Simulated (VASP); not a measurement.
Level of theory: PW91 GGA, VASP's PBE PAW potentials (set 64) (plane waves; VASP).

VASP input:

### POSCAR
```
Rb
1
   -2.8892580222     2.8892580222     2.8892580222
    2.8892580222    -2.8892580222     2.8892580222
    2.8892580222     2.8892580222    -2.8892580222
Rb
1
Direct
  0.0000000000   0.0000000000   0.0000000000
```

KPOINTS:
```
Automatic
0
Gamma
9 9 9
```

### INCAR
```
SYSTEM  =  Rb
PREC  =  Accurate; ENCUT  =  520; LREAL  =  .False.
LASPH  =  .True.
EDIFF  =  1E-7; NELM  =  100; ALGO  =  Normal
LMAXMIX  =  4
ISMEAR  =  1; SIGMA  =  0.1
GGA  =  91
ISIF  =  2
LWAVE  =  .False.; LCHARG  =  .False.
```

POTCAR, in this order: Rb_sv (PBE.64 set). Program: vasp_std.

The resulting files:

OSZICAR:
```
       N       E                     dE             d eps       ncg     rms          rms(c)
DAV:   1     0.477199803389E+02    0.47720E+02   -0.33221E+03   560   0.810E+02
DAV:   2     0.174619718323E+01   -0.45974E+02   -0.45373E+02   664   0.139E+02
DAV:   3    -0.845056872656E+00   -0.25913E+01   -0.25908E+01   712   0.388E+01
DAV:   4    -0.935456127648E+00   -0.90399E-01   -0.90405E-01   992   0.557E+00
DAV:   5    -0.937276032437E+00   -0.18199E-02   -0.18198E-02   840   0.390E-01    0.908E-01
DAV:   6    -0.937614749915E+00   -0.33872E-03   -0.21381E-03   936   0.331E-01    0.540E-01
DAV:   7    -0.938701810736E+00   -0.10871E-02   -0.42971E-03   696   0.468E-01    0.469E-02
DAV:   8    -0.938945987661E+00   -0.24418E-03   -0.33323E-04   784   0.145E-01    0.188E-02
DAV:   9    -0.938964589162E+00   -0.18602E-04   -0.20156E-05   872   0.333E-02    0.612E-03
DAV:  10    -0.938966714275E+00   -0.21251E-05   -0.65905E-06   768   0.162E-02    0.144E-03
DAV:  11    -0.938966906643E+00   -0.19237E-06   -0.33608E-07   816   0.392E-03    0.640E-04
DAV:  12    -0.938966929768E+00   -0.23125E-07   -0.20883E-08   568   0.936E-04
   1 F= -.93896693E+00 E0= -.93868804E+00  d E =-.836656E-03
```

File OUTCAR:
```
------------------------ aborting loop because EDIFF is reached ----------------------------------------
  FORCE on cell =-STRESS in cart. coord.  units (eV):
  Direction    XX          YY          ZZ          XY          YZ          ZX
  --------------------------------------------------------------------------------------
  Total       -0.0917800     -0.0917800     -0.0917800     -0.0000000     -0.0000000     -0.0000000
  in kB       -1.5241913     -1.5241913     -1.5241913     -0.0000000     -0.0000000     -0.0000000
  external PRESSURE =      -1.5241913 kB  Pullay stress =       0.0000000 kB
  volume of cell :       96.48
      direct lattice vectors                 reciprocal lattice vectors
    -2.889258022  2.889258022  2.889258022     0.000000000  0.173054811  0.173054811
     2.889258022 -2.889258022  2.889258022     0.173054811  0.000000000  0.173054811
     2.889258022  2.889258022 -2.889258022     0.173054811  0.173054811  0.000000000
 POSITION                                       TOTAL-FORCE (eV/Angst)
 -----------------------------------------------------------------------------------
      0.00000      0.00000      0.00000         0.000000     -0.000000     -0.000000
 -----------------------------------------------------------------------------------
    total drift:                               -0.000000      0.000000     -0.000000
  FREE ENERGIE OF THE ION-ELECTRON SYSTEM (eV)
  ---------------------------------------------------
  free  energy   TOTEN  =        -0.9389669298 eV

  energy  without entropy=       -0.9381302737  energy(sigma->0) =       -0.93868804
```
(Selected blocks of OUTCAR.)

The compound is Rb in the bcc structure. This cell is one point of a volume scan, at 1.06 of the reference volume.
